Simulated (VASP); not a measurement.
Method: PBE GGA, VASP's PBE PAW potentials (set 64) (plane waves; VASP).

A VASP calculation is set up with these files.

File KPOINTS:
```
Automatic mesh
0
Gamma
4 3 1
0 0 0
```

**INCAR**
```
GGA  =  PE
LREAL  =  .FALSE.   ! projection in real space or not
DIPOL  =  0.5 0.5 0.5
LMAXMIX  =  4
EDIFF  =  1E-6   ! SCF stop (eV)
ISMEAR  =  0
LDIPOL  =  .TRUE.
SIGMA  =  0.05   ! width (eV)
NELM  =  100
SYSTEM  =  SrTe(110) slab
ALGO  =  Normal   ! blocked Davidson
NELMIN  =  4
LASPH  =  .TRUE.
LWAVE  =  .FALSE.
LCHARG  =  .FALSE.
IDIPOL  =  3
LORBIT  =  11   ! lm-projected
ENCUT  =  400   ! plane-wave cut-off (eV)
PREC  =  Normal
LVHAR  =  .TRUE.
```

**POSCAR**
```
SrTe(110) slab
1.0
  4.7546642579   0.0000000000   0.0000000000
  0.0000000000   6.7241109104   0.0000000000
  0.0000000000   0.0000000000  24.6537224582
Te Sr
4 4
Cart
  2.3773321290   0.0000000000   8.6796249856
  2.3773321290   0.0000000000  13.4500685085
  0.0000000000   3.3620554552  11.2036539497
  0.0000000000   3.3620554552  15.9740974726
  2.3773321290   3.3620554552   9.0440511362
  0.0000000000   0.0000000000  10.9376527247
  2.3773321290   3.3620554552  13.7160697335
  0.0000000000   0.0000000000  15.6096713220
```

POTCAR, in this order: Te Sr_sv (PBE.64 set). Program: vasp_std. Read from the step before: WAVECAR.

Output of the run:

File OSZICAR:
```
       N       E                     dE             d eps       ncg     rms          rms(c)
DAV:   1    -0.308632375674E+02   -0.30863E+02   -0.29948E-06   354   0.269E-03    0.838E-04
DAV:   2    -0.308632375679E+02   -0.54115E-09   -0.11415E-07   330   0.102E-03    0.338E-04
DAV:   3    -0.308632375674E+02    0.54206E-09   -0.38574E-08   312   0.652E-04    0.248E-04
DAV:   4    -0.308632375687E+02   -0.13060E-08   -0.20204E-08   288   0.455E-04
   1 F= -.30863238E+02 E0= -.30863238E+02  d E =-.329643E-11
```

### OUTCAR
```
------------------------ aborting loop because EDIFF is reached ----------------------------------------
  FORCE on cell =-STRESS in cart. coord.  units (eV):
  Direction    XX          YY          ZZ          XY          YZ          ZX
  --------------------------------------------------------------------------------------
  Total        2.5682273     -5.4347076      0.0795125      0.0000000      0.0000000      0.0000000
  in kB        5.2204364    -11.0471320      0.1616250      0.0000000      0.0000000      0.0000000
  external PRESSURE =      -1.8883569 kB  Pullay stress =       0.0000000 kB
  volume of cell :      788.20
      direct lattice vectors                 reciprocal lattice vectors
     4.754664258  0.000000000  0.000000000     0.210319792  0.000000000  0.000000000
     0.000000000  6.724110910  0.000000000     0.000000000  0.148718546  0.000000000
     0.000000000  0.000000000 24.653722458     0.000000000  0.000000000  0.040561826
 POSITION                                       TOTAL-FORCE (eV/Angst)
 -----------------------------------------------------------------------------------
      2.37733      0.00000      8.67962         0.000000      0.000000      0.013786
      2.37733      0.00000     13.45007         0.000000      0.000000      0.013022
      0.00000      3.36206     11.20365         0.000000      0.000000     -0.013022
      0.00000      3.36206     15.97410         0.000000      0.000000     -0.013786
      2.37733      3.36206      9.04405         0.000000      0.000000     -0.021043
      0.00000      0.00000     10.93765         0.000000      0.000000     -0.027253
      2.37733      3.36206     13.71607         0.000000      0.000000      0.027253
      0.00000      0.00000     15.60967         0.000000      0.000000      0.021043
 -----------------------------------------------------------------------------------
    total drift:                                0.000000      0.000000      0.000000
  FREE ENERGIE OF THE ION-ELECTRON SYSTEM (eV)
  ---------------------------------------------------
  free  energy   TOTEN  =       -30.8632375687 eV

  energy  without entropy=      -30.8632375687  energy(sigma->0) =      -30.86323757

 total charge

# of ion       s       p       d       tot
------------------------------------------
    1        1.342   2.091   0.004   3.436
    2        1.338   2.145   0.005   3.488
    3        1.338   2.145   0.005   3.488
    4        1.342   2.091   0.004   3.436
    5        2.013   5.747   0.182   7.943
    6        2.011   5.762   0.186   7.959
    7        2.011   5.762   0.186   7.959
    8        2.013   5.747   0.182   7.943
--------------------------------------------------
tot         13.410  31.491   0.752  45.652
```
(Selected blocks of OUTCAR.)

File OUTCAR:
```
 val. band max:       -1.4628891787   @ k =   0.0000   0.0000   0.0000

 cond. band min:       0.3377624479   @ k =   0.5000   0.0000   0.0000


 Fermi energy:        -1.2371394459

 k-point     1 :       0.0000    0.0000    0.0000
  band No.  band energies     occupation
      1     -37.1744      2.00000
      2     -37.1744      2.00000
      3     -36.2992      2.00000
      4     -36.2978      2.00000
      5     -19.2555      2.00000
      6     -19.2554      2.00000
      7     -19.1960      2.00000
      8     -19.1959      2.00000
      9     -19.0673      2.00000
     10     -19.0670      2.00000
     11     -18.3707      2.00000
     12     -18.3480      2.00000
     13     -18.3309      2.00000
     14     -18.3143      2.00000
     15     -18.2828      2.00000
     16     -18.2737      2.00000
     17     -11.6420      2.00000
     18     -11.3870      2.00000
     19     -10.6165      2.00000
     20     -10.5812      2.00000
     21      -3.7242      2.00000
     22      -3.6147      2.00000
     23      -3.5729      2.00000
     24      -2.9135      2.00000
     25      -2.8398      2.00000
     26      -2.6233      2.00000
     27      -2.3416      2.00000
     28      -2.2361      2.00000
     29      -2.1372      2.00000
     30      -2.0066      2.00000
     31      -1.5693      2.00000
     32      -1.4629      2.00000
     33       0.3680      0.00000
     34       0.5094      0.00000
     35       0.8820      0.00000
     36       1.5625      0.00000
     37       1.5881      0.00000
     38       1.6315      0.00000

 k-point     2 :       0.2500    0.0000    0.0000
  band No.  band energies     occupation
      1     -37.1738      2.00000
      2     -37.1738      2.00000
      3     -36.2984      2.00000
      4     -36.2974      2.00000
      5     -19.2509      2.00000
      6     -19.2509      2.00000
      7     -19.2196      2.00000
      8     -19.2195      2.00000
      9     -19.0649      2.00000
     10     -19.0647      2.00000
...
```

Unless said otherwise, spin-orbit coupling is left out, though it shifts the bands of the heavy elements here.

The cell is a thin slab with vacuum, built from SrTe (rock salt): (110) face.
